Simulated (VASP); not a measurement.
Level of theory: PBE GGA, VASP's PBE PAW potentials (set 64) (plane waves; VASP).

Input for VASP

**INCAR**
```
ALGO=Normal
EDIFF=1E-8
ENCUT=400
GGA=PE
ISMEAR=0
LASPH=.TRUE.
LCHARG=.FALSE.
LEPSILON=.TRUE.
LMAXMIX=4
LREAL=.FALSE.
LWAVE=.FALSE.
NELM=100
PREC=Accurate
SIGMA=0.01
SYSTEM=GaP
```

### KPOINTS
```
Automatic
0
gamma
 8 8 8
```

POSCAR:
```
GaP
1
    0.0000000000     2.7866930444     2.7866930444
    2.7866930444     0.0000000000     2.7866930444
    2.7866930444     2.7866930444     0.0000000000
Ga P
1 1
Direct
  0.0000000000   0.0000000000   0.0000000000
  0.2500000000   0.2500000000   0.2500000000
```

POTCAR, in this order: Ga_d P (PBE.64 set). Program: vasp_std.

Output of the run:

### OUTCAR
```
 ion  position               nearest neighbor table
   1  0.000  0.000  0.000-   2 2.41   2 2.41   2 2.41   2 2.41
   2  0.250  0.250  0.250-   1 2.41   1 2.41   1 2.41   1 2.41
  LATTYP: Found a face centered cubic cell.
 ALAT       =     5.5733860888
 Subroutine PRICEL returns:
 Original cell was already a primitive cell.
 Subroutine GETGRP returns: Found 24 space group operations
The static configuration has the point symmetry T_d .
The dynamic configuration has the point symmetry T_d .
 Subroutine INISYM returns: Found 24 space group operations
 Subroutine IBZKPT returns following result:
 Found     29 irreducible k-points:

 Following reciprocal coordinates:
            Coordinates               Weight
  0.000000  0.000000  0.000000      1.000000
  0.125000  0.000000  0.000000      8.000000
  0.250000  0.000000  0.000000      8.000000
  0.375000  0.000000  0.000000      8.000000
  0.500000  0.000000  0.000000      4.000000
  0.125000  0.125000  0.000000      6.000000
  0.250000  0.125000  0.000000     24.000000
  0.375000  0.125000  0.000000     24.000000
  0.500000  0.125000  0.000000     24.000000
...
```

OUTCAR:
```


 HEAD OF MICROSCOPIC STATIC DIELECTRIC TENSOR (INDEPENDENT PARTICLE, excluding Hartree and local field effects)
 ------------------------------------------------------
          12.901450    -0.000000    -0.000000
          -0.000000    12.901450     0.000000
           0.000000     0.000000    12.901450
 ------------------------------------------------------

 MACROSCOPIC STATIC DIELECTRIC TENSOR (including local field effects in DFT)
 ------------------------------------------------------
          12.390200    -0.000000     0.000000
           0.000000    12.390200    -0.000000
          -0.000000    -0.000000    12.390200
 ------------------------------------------------------

 PIEZOELECTRIC TENSOR (including local field effects)  for field in x, y, z        (e  Angst)
          XX          YY          ZZ          XY          YZ          ZX
  --------------------------------------------------------------------------------
  x     0.00000    -0.00000    -0.00000     0.00000    -2.31892     0.00000
  y     0.00000     0.00000     0.00000     0.00000     0.00000    -2.31892
  z    -0.00000    -0.00000    -0.00000    -2.31892     0.00000     0.00000

 PIEZOELECTRIC TENSOR (including local field effects)  for field in x, y, z        (C/m^2)
          XX          YY          ZZ          XY          YZ          ZX
  --------------------------------------------------------------------------------
  x     0.00000    -0.00000    -0.00000     0.00000    -0.85842     0.00000
  y     0.00000     0.00000     0.00000     0.00000     0.00000    -0.85842
  z    -0.00000    -0.00000    -0.00000    -0.85842     0.00000     0.00000

 BORN EFFECTIVE CHARGES (including local field effects) (in |e|, cummulative output)
 ---------------------------------------------------------------------------------
 ion    1
    1     2.34244     0.00000    -0.00000
    2     0.00000     2.34244     0.00000
    3     0.00000     0.00000     2.34244
 ion    2
    1    -2.34244    -0.00000     0.00000
    2     0.00000    -2.34244    -0.00000
    3     0.00000     0.00000    -2.34244
```
(Selected blocks of OUTCAR.)

The dielectric response may not be converged in the k-mesh; for small gaps it tends to come out too large.

The compound is GaP in the zinc blende structure. This cell is one point of a volume scan, at 1.04 of the reference volume.
